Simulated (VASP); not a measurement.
# Ge5Br in VASP: work function with PBEsol

Aim: the work function of Ge5Br with PBEsol.

Everything below comes from runs of VASP 6.6.1. Logs are shortened: lines on timing, memory, paths and dates and some standing lists are left out, and cuts for length are marked.

## (1) The slab as given

The cell holds a slab with vacuum, 12 atoms: a = 4.013 Å, b = 4.013 Å, c = 32.604 Å, α = 90.00°, β = 90.00°, γ = 120.00°.

The cell was built by a generator and needn't be a form met in nature.

## (2) Work function, PBEsol

The input, INCAR:

```
SYSTEM = Ge5Br
PREC = Accurate ; ENCUT = 520
EDIFF = 1E-6 ; ISMEAR = 0
SIGMA = 0.03 ; LREAL = .False.
LASPH = .True. ; NELM = 80
ALGO = Fast ; ISIF = 2
LWAVE = .False. ; LCHARG = .True.
LDIPOL = .True. ; IDIPOL = 3
DIPOL = 0.5 0.5 0.500 ; GGA = PS
LVHAR = .True. ; LVACPOTAV = .True.
KPAR = 4
```

The input, KPOINTS:

```
Automatic mesh
0
Gamma
  7 7 1
  0 0 0
```

The input, POSCAR:

```
Ge5Br                                   
1.0
    4.0125481200      0.0000000000      0.0000000000
   -2.0062741100      3.4749685900      0.0000000000
    0.0000000000      0.0000000000     32.6039498500
  Ge              Br            
    10     2
Direct
     0.0000000000000000    0.0000000000000000    0.2875526228655154
     0.6666669999999968    0.3333330000000032    0.3115826172947911
     0.6666669999999968    0.3333330000000032    0.3870442140636730
     0.3333330000000032    0.6666669999999968    0.4121938440685533
     0.3333330000000032    0.6666669999999968    0.4875000271076563
     0.0000000000000000    0.0000000000000000    0.5124999728923434
     0.0000000000000000    0.0000000000000000    0.5878092259314450
     0.6666669999999968    0.3333330000000032    0.6129588459363244
     0.6666669999999968    0.3333330000000032    0.6884173827052089
     0.3333330000000032    0.6666669999999968    0.7124473771344844
     0.3333330000000032    0.6666669999999968    0.7833910061692494
     0.0000000000000000    0.0000000000000000    0.2166089938307508
```

Potentials or basis: VASP PAW PBE potentials, release 64 (Ge_d, Br).

On the command line:

```sh
$ cat potpaw_PBE.64/Ge_d/POTCAR potpaw_PBE.64/Br/POTCAR > POTCAR
$ mpirun -np 4 vasp_std > vasp.out
```

OUTCAR:

```text
SYSTEM = Ge5Br
   PREC = Accurate
   ENCUT = 520
   EDIFF = 1E-6
   ISMEAR = 0
   LREAL = .False.
   LASPH = .True.
   NELM = 80
   ISIF = 2
   GGA = PS

 ion  position               nearest neighbor table
   1  0.000  0.000  0.288-  12 2.31   2 2.45   2 2.45   2 2.45
   2  0.667  0.333  0.312-   1 2.45   1 2.45   1 2.45   3 2.46
   3  0.667  0.333  0.387-   4 2.46   4 2.46   4 2.46   2 2.46
   4  0.333  0.667  0.412-   5 2.46   3 2.46   3 2.46   3 2.46
   5  0.333  0.667  0.488-   4 2.46   6 2.46   6 2.46   6 2.46
   6  0.000  0.000  0.512-   7 2.46   5 2.46   5 2.46   5 2.46
   7  0.000  0.000  0.588-   6 2.46   8 2.46   8 2.46   8 2.46
   8  0.667  0.333  0.613-   7 2.46   7 2.46   7 2.46   9 2.46
   9  0.667  0.333  0.688-  10 2.45  10 2.45  10 2.45   8 2.46
  10  0.333  0.667  0.712-  11 2.31   9 2.45   9 2.45   9 2.45
  11  0.333  0.667  0.783-  10 2.31
  12  0.000  0.000  0.217-   1 2.31

  LATTYP: Found a hexagonal cell.
 ALAT       =     4.0125481200
 C/A-ratio  =     8.1254975330

  Lattice vectors:

 A1 = (   4.0125481200,   0.0000000000,   0.0000000000)
 A2 = (  -2.0062741100,   3.4749685900,   0.0000000000)
 A3 = (   0.0000000000,   0.0000000000,  32.6039498500)

Analysis of symmetry for initial positions (statically):
=====================================================================
 Subroutine PRICEL returns:
 Original cell was already a primitive cell.

 Routine SETGRP: Setting up the symmetry group for a
 hexagonal supercell.

 Subroutine GETGRP returns: Found 12 space group operations
 (whereof  6 operations were pure point group operations)
 out of a pool of 24 trial point group operations.

The static configuration has the point symmetry C_3v.
 The point group associated with its full space group is D_3d.

Analysis of symmetry for dynamics (positions and initial velocities):
=====================================================================
 Subroutine PRICEL returns:
 Original cell was already a primitive cell.

 Routine SETGRP: Setting up the symmetry group for a
 hexagonal supercell.

 Subroutine GETGRP returns: Found 12 space group operations
 (whereof  6 operations were pure point group operations)
 out of a pool of 24 trial point group operations.

The dynamic configuration has the point symmetry C_3v.
 The point group associated with its full space group is D_3d.

 Subroutine INISYM returns: Found 12 space group operations
 (whereof  6 operations are pure point group operations),
 and found     1 'primitive' translations

----------------------------------------------------------------------------------------

                                     Primitive cell

  volume of cell :     454.6125

  direct lattice vectors                    reciprocal lattice vectors
     4.012548120  0.000000000  0.000000000     0.249218195  0.143886196  0.000000000
    -2.006274110  3.474968590  0.000000000     0.000000000  0.287772385  0.000000000
     0.000000000  0.000000000 32.603949850     0.000000000  0.000000000  0.030671130

  length of vectors
     4.012548120  4.012548131 32.603949850     0.287772386  0.287772385  0.030671130

  position of ions in fractional coordinates (direct lattice)
     0.000000000  0.000000000  0.287552623
     0.666667000  0.333333000  0.311582617
     0.666667000  0.333333000  0.387044214
     0.333333000  0.666667000  0.412193844
     0.333333000  0.666667000  0.487500027
     0.000000000  0.000000000  0.512499973
     0.000000000  0.000000000  0.587809226
     0.666667000  0.333333000  0.612958846
     0.666667000  0.333333000  0.688417383
     0.333333000  0.666667000  0.712447377
     0.333333000  0.666667000  0.783391006
     0.000000000  0.000000000  0.216608994

  ion indices of the primitive-cell ions
   primitive index   ion index
                 1           1
                 2           2
                 3           3
                 4           4
                 5           5
                 6           6
                 7           7
                 8           8
                 9           9
                10          10
                11          11
                12          12

----------------------------------------------------------------------------------------

 KPOINTS: Automatic mesh

Automatic generation of k-mesh.
 Grid dimensions read from file:
 generate k-points for:    7    7    1

 Generating k-lattice:

  Cartesian coordinates                     Fractional coordinates (reciprocal lattice)
     0.035602599  0.020555171  0.000000000     0.142857143  0.000000000  0.000000000
     0.000000000  0.041110341  0.000000000     0.000000000  0.142857143  0.000000000
     0.000000000  0.000000000  0.030671130     0.000000000  0.000000000  1.000000000

  Length of vectors
     0.041110341  0.041110341  0.030671130

  Shift w.r.t. Gamma in fractional coordinates (k-lattice)
     0.000000000  0.000000000  0.000000000

 Subroutine IBZKPT returns following result:
 ===========================================

 Found      8 irreducible k-points:

 Following reciprocal coordinates:
            Coordinates               Weight
  0.000000  0.000000  0.000000      1.000000
  0.142857  0.000000  0.000000      6.000000
  0.285714  0.000000  0.000000      6.000000
  0.428571  0.000000  0.000000      6.000000
  0.142857  0.142857  0.000000      6.000000
  0.285714  0.142857  0.000000     12.000000
  0.428571  0.142857  0.000000      6.000000
  0.285714  0.285714  0.000000      6.000000
   k-points           NKPTS =      8   k-points in BZ     NKDIM =      8   number of bands    NBANDS=     92
   number of dos      NEDOS =    301   number of ions     NIONS =     12
   total plane-waves  NPLWV = 225000
   dimension x,y,z NGX =    30 NGY =   30 NGZ =  250
   dimension x,y,z NGXF=    60 NGYF=   60 NGZF=  500
   ions per type =              10   2
   NGX,Y,Z   is equivalent  to a cutoff of  12.43, 12.43, 12.75 a.u.
   NGXF,Y,Z  is equivalent  to a cutoff of  24.86, 24.86, 25.49 a.u.
 SYSTEM =  Ge5Br
   PREC   = accura    normal or accurate (medium, high low for compatibility)
   ISTART =      0    job   : 0-new  1-cont  2-samecut
   ICHARG =      2    charge: 1-file 2-atom 10-const
   ISPIN  =      1    spin polarized calculation?
   LNONCOLLINEAR =      F non collinear calculations
   LSORBIT =      F    spin-orbit coupling
   LASPH  =      T    aspherical Exc in radial PAW
   ENCUT  =  520.0 eV  38.22 Ry    6.18 a.u.   7.46  7.46 60.62*2*pi/ulx,y,z
   NELM   =     80;   NELMIN=  2; NELMDL= -5     # of ELM steps
   EDIFF  = 0.1E-05   stopping-criterion for ELM
   LREAL  =      F    real-space projection
   EDIFFG = 0.1E-04   stopping-criterion for IOM
   NSW    =      0    number of steps for IOM
   IBRION =     -1    ionic relax: 0-MD 1-quasi-New 2-CG
   NFREE  =      0    steps in history (QN), initial steepest desc. (CG)
   ISIF   =      2    stress and relaxation
   ISYM   =      2    0-nonsym 1-usesym 2-fastsym
   POTIM  = 0.5000    time-step for ionic-motion
   TEBEG  =    0.0;   TEEND  =   0.0 temperature during run
   PSTRESS=    0.0 pullay stress
   NELECT =     154.0000    total number of electrons
   NUPDOWN=      -1.0000    fix difference up-down
   EMIN   =  10.00;   EMAX   =-10.00  energy-range for DOS
   EFERMI =   0.00;   METHOD = LEGACY
   ISMEAR =     0;   SIGMA  =   0.03  broadening in eV -4-tet -1-fermi 0-gaus
   EFERMI_NEDOS =   21; number of points for ismear=-14 and -15
   IALGO  =     68    algorithm
   IMIX   =      4    mixing-type and parameters
     AMIX     =   0.40;   BMIX     =  1.00
     AMIX_MAG =   1.60;   BMIX_MAG =  1.00
  volume/ion in A,a.u.               =      37.88       255.66
  Fermi-wavevector in a.u.,A,eV,Ry     =   1.141216  2.156586 17.719882  1.302375
  Thomas-Fermi vector in A             =   2.277917
   LORBIT       =      0    0 simple, 1 ext, 2 COOP (PROOUT), +10 PAW based schemes
   GGA     = PS    functional components
   LHFCALC =     F    Hartree Fock is set to
   AEXX    =    0.0000 exact exchange contribution
   IVDW    =     0    specifies the selected vdW correction
   LEPSILON=     F    determine dielectric tensor
   LRPA    =     F    only Hartree local field effects (RPA)
 non-spin polarized calculation
 RMM-DIIS sequential band-by-band and
 Gauss-broadening in eV      SIGMA  =   0.03
  energy-cutoff  :      520.00
  volume of cell :      454.61
 maximum number of plane-waves:     12305
 NGX is ok and might be reduce to    30
   NGX = 15   NGY = 15   NGZ =121

 number of electron     154.0000099 magnetization

 dipolmoment           0.000000      0.000000     -0.001116 electrons x Angstroem

 Free energy of the ion-electron system (eV)
  ---------------------------------------------------
  ext. energy  EPLUGINS =         0.00000000
  ---------------------------------------------------
  free energy    TOTEN  =       -54.30943089 eV

  energy without entropy =      -54.30942956  energy(sigma->0) =      -54.30943023

 E-fermi :   0.6224     XC(G=0):  -6.5141

 val. band max:        0.5434611389   @ k =   0.0000   0.0000   0.0000
 cond. band min:       0.6976036319   @ k =   0.0000   0.0000   0.0000
 fundamental gap:      0.1541424931
 Fermi energy:         0.6223923764

 k-point     1 :       0.0000    0.0000    0.0000
  band No.  band energies     occupation
      1     -24.3399      2.00000
      2     -24.3312      2.00000
      3     -24.3312      2.00000
      4     -24.3255      2.00000
      5     -24.3167      2.00000
      6     -24.3167      2.00000
[... 81 lines left out ...]
     88       3.8157      0.00000
     89       4.1901      0.00000

 k-point     2 :       0.1429    0.0000    0.0000
  band No.  band energies     occupation
      1     -24.3474      2.00000
      2     -24.3335      2.00000
      3     -24.3330      2.00000
      4     -24.3275      2.00000
      5     -24.3191      2.00000
      6     -24.3131      2.00000
[... 81 lines left out ...]
     88       4.1970      0.00000
     89       4.3391      0.00000

 k-point     3 :       0.2857    0.0000    0.0000
  band No.  band energies     occupation
      1     -24.3549      2.00000
      2     -24.3405      2.00000
      3     -24.3368      2.00000
      4     -24.3249      2.00000
      5     -24.3224      2.00000
      6     -24.3105      2.00000
[... 81 lines left out ...]
     88       4.8252      0.00000
     89       5.2720      0.00000

 k-point     4 :       0.4286    0.0000    0.0000
  band No.  band energies     occupation
      1     -24.3576      2.00000
      2     -24.3432      2.00000
      3     -24.3380      2.00000
      4     -24.3236      2.00000
      5     -24.3233      2.00000
      6     -24.3089      2.00000
[... 81 lines left out ...]
     88       4.6343      0.00000
     89       4.9311      0.00000

 k-point     5 :       0.1429    0.1429    0.0000
  band No.  band energies     occupation
      1     -24.3532      2.00000
      2     -24.3388      2.00000
      3     -24.3381      2.00000
      4     -24.3243      2.00000
      5     -24.3237      2.00000
      6     -24.3099      2.00000
[... 81 lines left out ...]
     88       4.0595      0.00000
     89       4.5655      0.00000

 k-point     6 :       0.2857    0.1429    0.0000
  band No.  band energies     occupation
      1     -24.3572      2.00000
      2     -24.3428      2.00000
      3     -24.3426      2.00000
      4     -24.3282      2.00000
      5     -24.3221      2.00000
      6     -24.3078      2.00000
[... 81 lines left out ...]
     88       4.7182      0.00000
     89       5.1034      0.00000

 k-point     7 :       0.4286    0.1429    0.0000
  band No.  band energies     occupation
      1     -24.3581      2.00000
      2     -24.3444      2.00000
      3     -24.3437      2.00000
      4     -24.3299      2.00000
      5     -24.3214      2.00000
      6     -24.3071      2.00000
[... 81 lines left out ...]
     88       4.6394      0.00000
     89       4.7628      0.00000

 k-point     8 :       0.2857    0.2857    0.0000
  band No.  band energies     occupation
      1     -24.3586      2.00000
      2     -24.3494      2.00000
      3     -24.3442      2.00000
      4     -24.3349      2.00000
      5     -24.3207      2.00000
      6     -24.3064      2.00000
[... 81 lines left out ...]
     88       5.5150      0.00000
     89       5.5963      0.00000
 [bands above 89 left out]

------------------------ aborting loop because EDIFF is reached ----------------------------------------

  FORCE on cell =-STRESS in cart. coord.  units (eV):
  Direction    XX          YY          ZZ          XY          YZ          ZX
  --------------------------------------------------------------------------------------
  -------------------------------------------------------------------------------------
  Total        0.9074682      0.9074682     -0.2883685     -0.0000000      0.0000000     -0.0000000
  in kB        3.1981633      3.1981633     -1.0162887     -0.0000000      0.0000000     -0.0000000
  external PRESSURE =       1.7933459 kB  Pullay stress =       0.0000000 kB

 VOLUME and BASIS-vectors are now :
 -----------------------------------------------------------------------------
  energy-cutoff  :      520.00
  volume of cell :      454.61
      direct lattice vectors                 reciprocal lattice vectors
     4.012548120  0.000000000  0.000000000     0.249218195  0.143886196  0.000000000
    -2.006274110  3.474968590  0.000000000     0.000000000  0.287772385  0.000000000
     0.000000000  0.000000000 32.603949850     0.000000000  0.000000000  0.030671130

 POSITION                                       TOTAL-FORCE (eV/Angst)
 -----------------------------------------------------------------------------------
      0.00000      0.00000      9.37535         0.000000      0.000000      0.005389
      2.00628      1.15832     10.15882         0.000000      0.000000      0.007284
      2.00628      1.15832     12.61917         0.000000      0.000000     -0.011723
     -0.00000      2.31665     13.43915         0.000000     -0.000000      0.000267
     -0.00000      2.31665     15.89443         0.000000      0.000000     -0.000978
      0.00000      0.00000     16.70952        -0.000000      0.000000      0.000978
      0.00000      0.00000     19.16490        -0.000000      0.000000     -0.000267
      2.00628      1.15832     19.98488        -0.000000     -0.000000      0.011723
      2.00628      1.15832     22.44513        -0.000000      0.000000     -0.007284
     -0.00000      2.31665     23.22860        -0.000000     -0.000000     -0.005389
     -0.00000      2.31665     25.54164        -0.000000      0.000000     -0.007859
      0.00000      0.00000      7.06231         0.000000      0.000000      0.007859
 -----------------------------------------------------------------------------------
    total drift:                                0.000414     -0.000239     -0.229273

  FREE ENERGIE OF THE ION-ELECTRON SYSTEM (eV)
  ---------------------------------------------------
  free  energy   TOTEN  =       -54.3094308945 eV

  energy  without entropy=      -54.3094295593  energy(sigma->0) =      -54.30943023

 vacuum level on the upper side and lower side of the slab         5.920         5.935
```

It took 2.2 min on 4 MPI ranks of Intel Xeon 6975P-C (Granite Rapids), shared host; peak memory 0.63 GiB.

Results:

```yaml
Free_energy: -54.3094 eV
Largest_force: 0.012 eV/Å
Band_gap_on_the_k_mesh: 0.15 eV, direct
Ionisation_potential_of_the_upper_face: 5.38 eV
```

Forces on the atoms (eV/Å):
```
Ge   0.000  0.000  0.005
Ge   0.000  0.000  0.007
Ge   0.000  0.000 -0.012
Ge   0.000  0.000  0.000
Ge   0.000  0.000 -0.001
Ge   0.000  0.000  0.001
Ge   0.000  0.000  0.000
Ge   0.000  0.000  0.012
Ge   0.000  0.000 -0.007
Ge   0.000  0.000 -0.005
Br   0.000  0.000 -0.008
Br   0.000  0.000  0.008
```

Caveat: the PAW data sets were made with another functional, which shifts forces and pressure a little.
